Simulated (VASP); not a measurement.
A 63-atom supercell of SiC (zinc blende) holds Mo on the Si site with a neighbouring C vacancy in charge state +1. It is relaxed twice, with the total moment held at 1 and at 3 μB. These are PBE GGA, VASP's PBE PAW potentials (set 64) (plane waves; VASP) values and carry that method's errors. Run with PREC = Normal, LREAL = Auto, ISYM = 0, NELECT = 253.0, EDIFF = 1E-5, 400 eV cut-off, 1×1×1 Γ-centred mesh, Gaussian smearing of 0.050 eV, potentials Si C Mo.

The cell is charged, with a uniform compensating background. The supercell is sampled at Γ alone, which is coarse: total energies, pressure and levels can be off, energies of defects by several tenths of an eV.

### Question
Which spin state lies lower, and by how much?

### Answer
The state with 3 μB lies lower, by 0.21 eV.

The cell is a supercell with a defect, built from SiC (zinc blende).
